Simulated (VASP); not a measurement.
# TiAs (F-43m) in VASP: notebook, part 2 of 2

VASP 6.6.1. The steps go on from the part before.

## Step 4: Single point, PBE+U

This run uses another cell than the first one, of 23.91 Å³/atom.

INCAR reads:

```
SYSTEM = TiAs
PREC     = Accurate       ! precision mode
ENCUT    = 500            ! plane-wave cutoff, eV
EDIFF    = 1E-6           ! SCF threshold, eV
ISMEAR   = 0              ! smearing method
SIGMA    = 0.05           ! smearing width, eV
LREAL    = .FALSE.        ! projectors in reciprocal space
LASPH    = .TRUE.         ! aspherical terms in the spheres
NELM     = 200            ! most SCF steps
ALGO     = Normal         ! electronic algorithm
ISIF     = 2              ! what is computed and relaxed
LWAVE    = .FALSE.        ! write WAVECAR
LCHARG   = .TRUE.         ! write CHGCAR
LMAXMIX  = 4              ! l up to which the mixer works
LDAU     = .TRUE.         ! DFT+U
LDAUTYPE = 2            
LDAUL    = 2 -1           ! shell
LDAUU    = 4 0            ! U, eV
LDAUJ    = 0 0          
LDAUPRINT= 1            
GGA      = PE             ! functional
LELF     = .TRUE.         ! ELF
LVHAR    = .TRUE.       
NBANDS   = 16             ! bands
GGA_COMPAT= .FALSE.
```

KPOINTS reads:

```
regular mesh
0
G
  12 12 12
  0 0 0
```

POSCAR reads:

```
TiAs
1.0
    0.0000000000      2.8807752709      2.8807752709
    2.8807752709      0.0000000000      2.8807752709
    2.8807752709      2.8807752709      0.0000000000
Ti As
1 1
Direct
    0.0000000000      0.0000000000      0.0000000000
    0.2500000000      0.2500000000      0.2500000000
```

Potentials or basis: VASP PAW PBE potentials, release 64 (Ti_sv, As).

Launch:

```sh
> cat potpaw_PBE.64/Ti_sv/POTCAR potpaw_PBE.64/As/POTCAR > POTCAR
> mpirun -np 1 vasp_std > vasp.out
```

OUTCAR:

```text
SYSTEM = TiAs
   PREC = Accurate
   ENCUT = 500
   EDIFF = 1E-6
   ISMEAR = 0
   LREAL = .FALSE.
   LASPH = .TRUE.
   NELM = 200
   ISIF = 2
   GGA = PE

 ion  position               nearest neighbor table
   1  0.000  0.000  0.000-   2 2.49   2 2.49   2 2.49   2 2.49
   2  0.250  0.250  0.250-   1 2.49   1 2.49   1 2.49   1 2.49

  LATTYP: Found a face centered cubic cell.
 ALAT       =     5.7615505418

  Lattice vectors:

 A1 = (   0.0000000000,   2.8807752709,   2.8807752709)
 A2 = (   2.8807752709,   0.0000000000,   2.8807752709)
 A3 = (   2.8807752709,   2.8807752709,   0.0000000000)

Analysis of symmetry for initial positions (statically):
=====================================================================
 Subroutine PRICEL returns:
 Original cell was already a primitive cell.

 Routine SETGRP: Setting up the symmetry group for a
 face centered cubic supercell.

 Subroutine GETGRP returns: Found 24 space group operations
 (whereof 24 operations were pure point group operations)
 out of a pool of 48 trial point group operations.

The static configuration has the point symmetry T_d .

Analysis of symmetry for dynamics (positions and initial velocities):
=====================================================================
 Subroutine PRICEL returns:
 Original cell was already a primitive cell.

 Routine SETGRP: Setting up the symmetry group for a
 face centered cubic supercell.

 Subroutine GETGRP returns: Found 24 space group operations
 (whereof 24 operations were pure point group operations)
 out of a pool of 48 trial point group operations.

The dynamic configuration has the point symmetry T_d .

 Subroutine INISYM returns: Found 24 space group operations
 (whereof 24 operations are pure point group operations),
 and found     1 'primitive' translations

----------------------------------------------------------------------------------------

                                     Primitive cell

  volume of cell :      47.8143

  direct lattice vectors                    reciprocal lattice vectors
     0.000000000  2.880775271  2.880775271    -0.173564389  0.173564389  0.173564389
     2.880775271  0.000000000  2.880775271     0.173564389 -0.173564389  0.173564389
     2.880775271  2.880775271  0.000000000     0.173564389  0.173564389 -0.173564389

  length of vectors
     4.074031458  4.074031458  4.074031458     0.300622340  0.300622340  0.300622340

  position of ions in fractional coordinates (direct lattice)
     0.000000000  0.000000000  0.000000000
     0.250000000  0.250000000  0.250000000

  ion indices of the primitive-cell ions
   primitive index   ion index
                 1           1
                 2           2

----------------------------------------------------------------------------------------

[... 80 lines left out ...]
   NELECT =      17.0000    total number of electrons
   NUPDOWN=      -1.0000    fix difference up-down
   EMIN   =  10.00;   EMAX   =-10.00  energy-range for DOS
   EFERMI =   0.00;   METHOD = LEGACY
   ISMEAR =     0;   SIGMA  =   0.05  broadening in eV -4-tet -1-fermi 0-gaus
   EFERMI_NEDOS =   21; number of points for ismear=-14 and -15
   IALGO  =     38    algorithm
   IMIX   =      4    mixing-type and parameters
     AMIX     =   0.40;   BMIX     =  1.00
     AMIX_MAG =   1.60;   BMIX_MAG =  1.00
  volume/ion in A,a.u.               =      23.91       161.33
  Fermi-wavevector in a.u.,A,eV,Ry     =   1.159770  2.191647 18.300731  1.345066
  Thomas-Fermi vector in A             =   2.296359
   LORBIT       =      0    0 simple, 1 ext, 2 COOP (PROOUT), +10 PAW based schemes
 LDA+U is selected, type is set to LDAUTYPE =  2
   angular momentum for each species LDAUL =     2   -1
   U (eV)           for each species LDAUU =   4.0  0.0
   J (eV)           for each species LDAUJ =   0.0  0.0
   GGA     = PE    functional components
   LHFCALC =     F    Hartree Fock is set to
   AEXX    =    0.0000 exact exchange contribution
   IVDW    =     0    specifies the selected vdW correction
   LEPSILON=     F    determine dielectric tensor
   LRPA    =     F    only Hartree local field effects (RPA)
 non-spin polarized calculation
 Gauss-broadening in eV      SIGMA  =   0.05
  energy-cutoff  :      500.00
  volume of cell :       47.81
 maximum number of plane-waves:      1243
 NGX is ok and might be reduce to    30
   NGX = 15   NGY = 15   NGZ = 15

atom =   1  type =  1  l = 2

 onsite density matrix

spin component  1

  0.2538  0.0000  0.0000 -0.0000 -0.0000
  0.0000  0.2538  0.0000 -0.0000  0.0000
  0.0000  0.0000  0.0597  0.0000 -0.0000
 -0.0000 -0.0000  0.0000  0.2538  0.0000
 -0.0000  0.0000 -0.0000  0.0000  0.0597

spin component  2

  0.2538  0.0000  0.0000 -0.0000 -0.0000
  0.0000  0.2538  0.0000 -0.0000  0.0000
  0.0000  0.0000  0.0597  0.0000 -0.0000
 -0.0000 -0.0000  0.0000  0.2538  0.0000
 -0.0000  0.0000 -0.0000  0.0000  0.0597

 occupancies and eigenvectors

  o =  0.0597  v =  0.0000 -0.0000 -1.0000 -0.0000 -0.0029  0.0000  0.0000  0.0000  0.0000  0.0000      0.0000  0.0000  0.0000  0.0000  0.0000  0.0000  0.0000  0.0000  0.0000  0.0000
  o =  0.0597  v =  0.0000  0.0000  0.0000  0.0000  0.0000  0.0000 -0.0000 -1.0000 -0.0000 -0.0029      0.0000  0.0000  0.0000  0.0000  0.0000  0.0000  0.0000  0.0000  0.0000  0.0000
  o =  0.0597  v =  0.0000 -0.0000 -0.0029 -0.0000  1.0000  0.0000  0.0000  0.0000  0.0000  0.0000      0.0000  0.0000  0.0000  0.0000  0.0000  0.0000  0.0000  0.0000  0.0000  0.0000
  o =  0.0597  v =  0.0000  0.0000  0.0000  0.0000  0.0000  0.0000 -0.0000 -0.0029 -0.0000  1.0000      0.0000  0.0000  0.0000  0.0000  0.0000  0.0000  0.0000  0.0000  0.0000  0.0000
  o =  0.2538  v =  0.0000  0.0000  0.0000  0.0000  0.0000  1.0000  0.0000  0.0000  0.0000  0.0000      0.0000  0.0000  0.0000  0.0000  0.0000  0.0000  0.0000  0.0000  0.0000  0.0000
  o =  0.2538  v =  1.0000  0.0000  0.0000  0.0000  0.0000  0.0000  0.0000  0.0000  0.0000  0.0000      0.0000  0.0000  0.0000  0.0000  0.0000  0.0000  0.0000  0.0000  0.0000  0.0000
  o =  0.2538  v =  0.0000  0.0000  0.0000  0.0000  0.0000  0.0000 -1.0000  0.0000 -0.0093 -0.0000      0.0000  0.0000  0.0000  0.0000  0.0000  0.0000  0.0000  0.0000  0.0000  0.0000
  o =  0.2538  v =  0.0000 -1.0000  0.0000 -0.0093 -0.0000  0.0000  0.0000  0.0000  0.0000  0.0000      0.0000  0.0000  0.0000  0.0000  0.0000  0.0000  0.0000  0.0000  0.0000  0.0000
  o =  0.2538  v =  0.0000  0.0093  0.0000 -1.0000 -0.0000  0.0000  0.0000  0.0000  0.0000  0.0000      0.0000  0.0000  0.0000  0.0000  0.0000  0.0000  0.0000  0.0000  0.0000  0.0000
  o =  0.2538  v =  0.0000  0.0000  0.0000  0.0000  0.0000  0.0000  0.0093  0.0000 -1.0000 -0.0000      0.0000  0.0000  0.0000  0.0000  0.0000  0.0000  0.0000  0.0000  0.0000  0.0000

 number of electron      16.9999992 magnetization

 Free energy of the ion-electron system (eV)
  ---------------------------------------------------
  ext. energy  EPLUGINS =         0.00000000
  ---------------------------------------------------
  free energy    TOTEN  =       -10.21796685 eV

  energy without entropy =      -10.21631454  energy(sigma->0) =      -10.21714069

 E-fermi :   4.9977     XC(G=0):  -9.5398

 val. band max:        4.9661554136   @ k =  -0.3333   0.2500   0.0833
 cond. band min:       5.0192440050   @ k =   0.5000   0.2500   0.0833
 fundamental gap:      0.0530885914
 Fermi energy:         4.9977396390

 k-point     1 :       0.0000    0.0000    0.0000
  band No.  band energies     occupation
      1     -53.8504      2.00000
      2     -30.0559      2.00000
      3     -30.0559      2.00000
      4     -30.0558      2.00000
      5      -6.7548      2.00000
      6       2.3006      2.00000
[... 433 lines left out ...]
      3     -30.0640      2.00000
      4     -30.0607      2.00000
      5      -5.7110      2.00000
      6       0.7719      2.00000
[... 8 lines left out ...]
     15      12.1971      0.00000
     16      13.2860      0.00000

 [... further k-points ...]
[... 5 lines left out ...]
  --------------------------------------------------------------------------------------
  -------------------------------------------------------------------------------------
  Total        0.9284241      0.9284241      0.9284241      0.0000000      0.0000000      0.0000000
  in kB       31.1099153     31.1099153     31.1099153      0.0000000      0.0000000      0.0000000
  external PRESSURE =      31.1099153 kB  Pullay stress =       0.0000000 kB

 VOLUME and BASIS-vectors are now :
 -----------------------------------------------------------------------------
  energy-cutoff  :      500.00
  volume of cell :       47.81
      direct lattice vectors                 reciprocal lattice vectors
     0.000000000  2.880775271  2.880775271    -0.173564389  0.173564389  0.173564389
     2.880775271  0.000000000  2.880775271     0.173564389 -0.173564389  0.173564389
     2.880775271  2.880775271  0.000000000     0.173564389  0.173564389 -0.173564389

 POSITION                                       TOTAL-FORCE (eV/Angst)
 -----------------------------------------------------------------------------------
      0.00000      0.00000      0.00000         0.000000      0.000000      0.000000
      1.44039      1.44039      1.44039        -0.000000     -0.000000     -0.000000
 -----------------------------------------------------------------------------------
    total drift:                                0.000000      0.000000     -0.000000

  FREE ENERGIE OF THE ION-ELECTRON SYSTEM (eV)
  ---------------------------------------------------
  free  energy   TOTEN  =       -10.2179668472 eV

  energy  without entropy=      -10.2163145356  energy(sigma->0) =      -10.21714069
```

It took 2 min on 1 thread of Intel Xeon 8481C, shared host; peak memory 0.2 GiB.

What came out:

| Property | Result |
| --- | --- |
| Free energy | -10.2180 eV |
| Pressure | 3.1 GPa |
| Band gap on the k mesh | zero (an odd number of electrons rules out a gap without spin polarisation) |

Eigenvalues of the final occupation matrices:
```tsv
site	spin	trace	eigenvalues
site 1 d	1	0.88	0.06 0.06 0.25 0.25 0.25
site 1 d	2	0.88	0.06 0.06 0.25 0.25 0.25
```

Caveat: the cell stands under pressure; an odd number of electrons without spin polarisation forces a metal; a magnetic or distorted state may lie lower; U without spin polarisation on a metal has little footing; the U is typed as a test and isn't derived for this compound.

## Step 5: Single point, PBEsol

This run uses another cell than the first one, of 23.91 Å³/atom.

INCAR reads:

```
SYSTEM = TiAs
ALGO     = Normal         ! electronic algorithm
EDIFF    = 1E-6           ! SCF threshold, eV
ENCUT    = 500            ! plane-wave cutoff, eV
GGA      = PS             ! functional
GGA_COMPAT= .FALSE.      
ISIF     = 2              ! what is computed and relaxed
ISMEAR   = 0              ! smearing method
LASPH    = .TRUE.         ! aspherical terms in the spheres
LCHARG   = .FALSE.        ! write CHGCAR
LREAL    = .FALSE.        ! projectors in reciprocal space
LWAVE    = .FALSE.        ! write WAVECAR
NBANDS   = 16             ! bands
NELM     = 120            ! most SCF steps
PREC     = Accurate       ! precision mode
SIGMA    = 0.05           ! smearing width, eV
```

KPOINTS reads:

```
k-points
0
G
  12 12 12
  0 0 0
```

POSCAR is that of step 4.

Launch:

```sh
> cat potpaw_PBE.64/Ti_sv/POTCAR potpaw_PBE.64/As/POTCAR > POTCAR
> mpirun -np 1 vasp_std > vasp.out
```

Run time: 79 s. Hardware: 1 thread of Intel Xeon 8481C, shared host; peak memory 0.2 GiB.

The run converged. Its results:

| Item | Value |
| --- | --- |
| Free energy | -13.8973 eV |
| Pressure | -2.7 GPa |
| Band gap on the k mesh | zero (an odd number of electrons rules out a gap without spin polarisation) |

Levels at points of the mesh, in eV from the Fermi level:
```csv
k point,band 5,band 6,band 7,band 8,band 9,band 10,band 11,band 12
"(0.00, 0.00, 0.00)",-11.45,-2.49,-2.49,-2.49,0.37,0.37,2.80,4.56
"(0.50, 0.00, 0.00)",-10.53,-4.13,-2.23,-2.23,0.58,0.58,0.71,2.81
"(0.50, 0.50, 0.00)",-10.22,-4.19,-1.81,-1.81,-0.58,0.83,0.85,1.22
```

Caveat: the PAW data sets were made with another functional, which shifts forces and pressure a little; an odd number of electrons without spin polarisation forces a metal; a magnetic or distorted state may lie lower.

## Step 6: Summary

```tsv
level	U	cell	gap on the mesh (eV)	pressure (GPa)
PBE	-	a = 4.101 Å, angles 60.0°, 2 atoms	none	-1.2
PBE	-	a = 3.998 Å, angles 60.0°, 2 atoms	none	4.9
PBE+U	Ti d U = 4.0 eV	a = 4.074 Å, angles 60.0°, 2 atoms	none	3.1
PBEsol	-	a = 4.074 Å, angles 60.0°, 2 atoms	none	-2.7
```

Alike in all rows: task single point; potentials or basis VASP PAW PBE potentials, release 64 (Ti_sv, As); no spin polarisation; k mesh 12 × 12 × 12; cutoff (eV) 500; smearing gaussian 0.05 eV.

Caveats: an odd number of electrons without spin polarisation forces a metal; a magnetic or distorted state may lie lower; the cell stands under pressure (at least some runs); U without spin polarisation on a metal has little footing (at least some runs); the U is typed as a test and isn't derived for this compound (at least some runs); the PAW data sets were made with another functional, which shifts forces and pressure a little (at least some runs).

Absolute energies hang on the potentials; compare differences alone.

The gap in the log of VASP goes by the Fermi energy; the results here count the filled bands.